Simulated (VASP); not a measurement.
Method: PBE GGA, VASP's PBE PAW potentials (set 64) (plane waves; VASP 6.6.1).

VASP input:

INCAR:
```
ENCUT  =  520   # plane-wave cut-off (eV)
EDIFF  =  1E-6   # SCF stop (eV)
SYSTEM  =  C
LREAL  =  .FALSE.
SIGMA  =  0.1
GGA  =  PE   # PBE
ISMEAR  =  1
LCHARG  =  .FALSE.
PREC  =  Accurate
LASPH  =  .TRUE.   # aspherical one-centre terms
ALGO  =  Normal
NBANDS  =  9
ISIF  =  2
NELM  =  100
LWAVE  =  .FALSE.
```

KPOINTS:
```
Automatic mesh
0
Gamma
13 13 4
0 0 0
```

POSCAR:
```
C
1
    1.2300000000    -2.1304220000     0.0000000000
    1.2300000000     2.1304220000     0.0000000000
    0.0000000000     0.0000000000     6.7100000000
C
4
Direct
  0.0000000000   0.0000000000   0.2500000000
  0.0000000000   0.0000000000   0.7500000000
  0.3333330000   0.6666670000   0.2500000000
  0.6666670000   0.3333330000   0.7500000000
```

POTCAR, in this order: C (PBE.64 set). Program: vasp_std.

What VASP printed:

**OSZICAR**
```
       N       E                     dE             d eps       ncg     rms          rms(c)
DAV:   1     0.740174484235E+02    0.74017E+02   -0.86708E+03  1134   0.164E+03
DAV:   2    -0.352972573469E+02   -0.10931E+03   -0.10480E+03  1916   0.274E+02
DAV:   3    -0.391259309542E+02   -0.38287E+01   -0.38100E+01  1209   0.639E+01
DAV:   4    -0.392515716282E+02   -0.12564E+00   -0.12406E+00  1601   0.882E+00
DAV:   5    -0.392541254709E+02   -0.25538E-02   -0.25542E-02  1296   0.119E+00    0.900E+00
DAV:   6    -0.374198161076E+02    0.18343E+01   -0.19166E+00  1192   0.125E+01    0.529E+00
DAV:   7    -0.368379089507E+02    0.58191E+00   -0.21250E+00  1170   0.131E+01    0.140E+00
DAV:   8    -0.368442080892E+02   -0.62991E-02   -0.50406E-02  1327   0.212E+00    0.882E-02
DAV:   9    -0.368443025601E+02   -0.94471E-04   -0.18698E-03  1414   0.414E-01    0.490E-02
DAV:  10    -0.368445062001E+02   -0.20364E-03   -0.26066E-04  1206   0.178E-01    0.187E-02
DAV:  11    -0.368444984732E+02    0.77269E-05   -0.22211E-05  1256   0.433E-02    0.242E-03
DAV:  12    -0.368444992211E+02   -0.74795E-06   -0.17436E-06  1032   0.141E-02
   1 F= -.36844499E+02 E0= -.36844532E+02  d E =0.986686E-04
```

### OUTCAR
```
------------------------ aborting loop because EDIFF is reached ----------------------------------------
  FORCE on cell =-STRESS in cart. coord.  units (eV):
  Direction    XX          YY          ZZ          XY          YZ          ZX
  --------------------------------------------------------------------------------------
  Total        0.7861093      0.7861090      0.7877309     -0.0000000      0.0000000      0.0000000
  in kB       35.8154380     35.8154214     35.8893164     -0.0000000      0.0000000      0.0000000
  external PRESSURE =      35.8400586 kB  Pullay stress =       0.0000000 kB
  volume of cell :       35.17
      direct lattice vectors                 reciprocal lattice vectors
     1.230000000 -2.130422000  0.000000000     0.406504065 -0.234695286  0.000000000
     1.230000000  2.130422000  0.000000000     0.406504065  0.234695286  0.000000000
     0.000000000  0.000000000  6.710000000     0.000000000  0.000000000  0.149031297
 POSITION                                       TOTAL-FORCE (eV/Angst)
 -----------------------------------------------------------------------------------
      0.00000      0.00000      1.67750         0.000000     -0.000000     -0.000000
      0.00000      0.00000      5.03250         0.000000      0.000000     -0.000000
      1.23000      0.71014      1.67750        -0.000000     -0.000000     -0.000000
      1.23000     -0.71014      5.03250        -0.000000      0.000000      0.000000
 -----------------------------------------------------------------------------------
    total drift:                                0.000000     -0.000000      0.000000
  FREE ENERGIE OF THE ION-ELECTRON SYSTEM (eV)
  ---------------------------------------------------
  free  energy   TOTEN  =       -36.8444992211 eV

  energy  without entropy=      -36.8445978898  energy(sigma->0) =      -36.84453211
```
(Selected blocks of OUTCAR.)

**OUTCAR**
```
 val. band max:        4.3802017614   @ k =   0.3077   0.3077   0.0000

 cond. band min:       5.1904497664   @ k =   0.3077   0.3077   0.0000


 Fermi energy:         4.4569386484

 k-point     1 :       0.0000    0.0000    0.0000
  band No.  band energies     occupation
      1     -14.9858      2.00000
      2     -14.6864      2.00000
      3      -3.8381      2.00000
      4      -1.8754      2.00000
      5       1.6999      2.00000
      6       1.6999      2.00000
      7       1.7181      2.00000
      8       1.7181      2.00000
      9       8.9771      0.00000

 k-point     2 :       0.0769   -0.0000    0.0000
  band No.  band energies     occupation
      1     -14.8439      2.00000
      2     -14.5472      2.00000
      3      -3.6658      2.00000
      4      -1.7142      2.00000
      5       1.1326      2.00000
      6       1.1641      2.00000
      7       1.4020      2.00000
      8       1.4289      2.00000
      9       9.1481      0.00000

 k-point     3 :       0.1538   -0.0000    0.0000
  band No.  band energies     occupation
      1     -14.4200      2.00000
      2     -14.1309      2.00000
      3      -3.1521      2.00000
      4      -1.2354      2.00000
      5      -0.3230      2.00000
      6      -0.2643      2.00000
      7       0.6872      2.00000
      8       0.7257      2.00000
      9       9.6625      0.00000

 k-point     4 :       0.2308   -0.0000    0.0000
  band No.  band energies     occupation
      1     -13.7181      2.00000
      2     -13.4417      2.00000
      3      -2.3078      2.00000
      4      -2.2356      2.00000
      5      -2.1451      2.00000
      6      -0.4558      2.00000
      7      -0.1411      2.00000
      8      -0.0949      2.00000
      9      10.5168      0.00000

 k-point     5 :       0.3077   -0.0000    0.0000
  band No.  band energies     occupation
      1     -12.7466      2.00000
      2     -12.4876      2.00000
      3      -4.2924      2.00000
...
```

The compound is C in the graphite structure. The cell was not relaxed at this level. The 13 × 13 in-plane mesh misses the K point, where the valence and conduction bands meet, so the gap between the printed band edges is an artefact of the mesh: graphite is a semimetal. PBE was run without a dispersion correction and hardly binds the layers, which affects the stress along c. The run is one of a series of settings (NBANDS = 9 against the base run), some of them coarse on purpose.
